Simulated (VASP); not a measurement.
Calculation: PBE GGA, VASP's PBE PAW potentials (set 64) (plane waves; VASP).

VASP ran on this input.

### INCAR
```
! general
SYSTEM   =  Fe
PREC     =  Accurate
ENCUT    =  300
LREAL    =  F
LASPH    =  T

! electronic loop
EDIFF    =  1E-6
NELM     =  100
ALGO     =  Normal
LMAXMIX  =  4

! smearing
ISMEAR   =  -1
SIGMA    =  0.1

! functional
GGA      =  PE

! spin
ISPIN    =  2

! ions
ISIF     =  2

! output
LWAVE    =  F
LCHARG   =  F
LORBIT   =  11
```

### KPOINTS
```
Automatic mesh
0
Gamma
7 13 13
0 0 0
```

File POSCAR:
```
Fe
1
   -2.9059860000     2.9059860000     2.9059860000
    1.4529930000    -1.4529930000     1.4529930000
    1.4529930000     1.4529930000    -1.4529930000
Fe
2
Direct
  0.0000000000   0.0000000000   0.0000000000
  0.5000000000   0.0000000000   0.0000000000
```

POTCAR, in this order: Fe (PBE.64 set). Program: vasp_std. The INCAR's line for the spin-polarised start is left out here.

The resulting files:

### OSZICAR
```
       N       E                     dE             d eps       ncg     rms          rms(c)
DAV:   1     0.523773845913E+02    0.52377E+02   -0.56455E+03 21880   0.855E+02
DAV:   2    -0.162840237476E+02   -0.68661E+02   -0.62348E+02 20680   0.184E+02
DAV:   3    -0.174897175665E+02   -0.12057E+01   -0.11925E+01 25480   0.333E+01
DAV:   4    -0.174964168133E+02   -0.66992E-02   -0.66988E-02 23288   0.209E+00
DAV:   5    -0.174965127550E+02   -0.95942E-04   -0.95942E-04 26016   0.248E-01    0.159E+01
DAV:   6    -0.166014320497E+02    0.89508E+00   -0.97663E+00 21752   0.571E+01    0.805E+00
DAV:   7    -0.164841667742E+02    0.11727E+00   -0.79328E-01 23616   0.154E+01    0.492E+00
DAV:   8    -0.164723831682E+02    0.11784E-01   -0.19211E-02 26272   0.122E+00    0.185E+00
DAV:   9    -0.164581294330E+02    0.14254E-01   -0.99787E-03 29200   0.146E+00    0.457E-01
DAV:  10    -0.164584905988E+02   -0.36117E-03   -0.31894E-03 25448   0.784E-01    0.733E-02
DAV:  11    -0.164585125716E+02   -0.21973E-04   -0.79623E-05 24648   0.112E-01    0.445E-02
DAV:  12    -0.164585108981E+02    0.16735E-05   -0.27684E-06 22696   0.203E-02    0.149E-02
DAV:  13    -0.164585113900E+02   -0.49188E-06   -0.11426E-06 15504   0.126E-02
   1 F= -.16458511E+02 E0= -.16421463E+02  d E =-.740964E-01  mag=     4.7134
```

### OUTCAR
```
------------------------ aborting loop because EDIFF is reached ----------------------------------------
  FORCE on cell =-STRESS in cart. coord.  units (eV):
  Direction    XX          YY          ZZ          XY          YZ          ZX
  --------------------------------------------------------------------------------------
  Total       -1.6886858     -1.7066040     -1.7066040      0.0000000     -0.0050751      0.0000000
  in kB     -110.2500686   -111.4199039   -111.4199039      0.0000000     -0.3313378      0.0000000
  external PRESSURE =    -111.0299588 kB  Pullay stress =       0.0000000 kB
  volume of cell :       24.54
      direct lattice vectors                 reciprocal lattice vectors
    -2.905986000  2.905986000  2.905986000     0.000000000  0.172058640  0.172058640
     1.452993000 -1.452993000  1.452993000     0.344117281  0.000000000  0.344117281
     1.452993000  1.452993000 -1.452993000     0.344117281  0.344117281  0.000000000
 POSITION                                       TOTAL-FORCE (eV/Angst)
 -----------------------------------------------------------------------------------
      0.00000      0.00000      0.00000         0.000000      0.000000     -0.000000
     -1.45299      1.45299      1.45299        -0.000000     -0.000000      0.000000
 -----------------------------------------------------------------------------------
    total drift:                               -0.000000     -0.000000      0.000000
  FREE ENERGIE OF THE ION-ELECTRON SYSTEM (eV)
  ---------------------------------------------------
  free  energy   TOTEN  =       -16.4585113900 eV

  energy  without entropy=      -16.3844149999  energy(sigma->0) =      -16.42146319

 total charge

# of ion       s       p       d       tot
------------------------------------------
    1        0.457   0.476   6.180   7.113
    2        0.457   0.476   6.180   7.113
--------------------------------------------------
tot          0.914   0.952  12.361  14.227

 magnetization (x)

# of ion       s       p       d       tot
------------------------------------------
    1       -0.014  -0.055   2.437   2.368
    2       -0.014  -0.055   2.437   2.368
--------------------------------------------------
tot         -0.028  -0.109   4.873   4.736
```
(Selected blocks of OUTCAR.)

At this cut-off the stress carries a Pulay error, which pulls relaxed volumes low.  The run starts ferromagnetic, with 4 μB on each atom.

The structure is bcc Fe from a computed database's entry, with the cell scaled; it is stretched, hence the large negative pressure. How it stands against other phases isn't given here. The cell was not relaxed at this level. The run is one of a series of settings (here a 2×1×1 supercell of the base run's one-atom cell, with the mesh divided to match, 7×13×13 against 13×13×13, and the same starting moment per atom), some of them coarse on purpose.
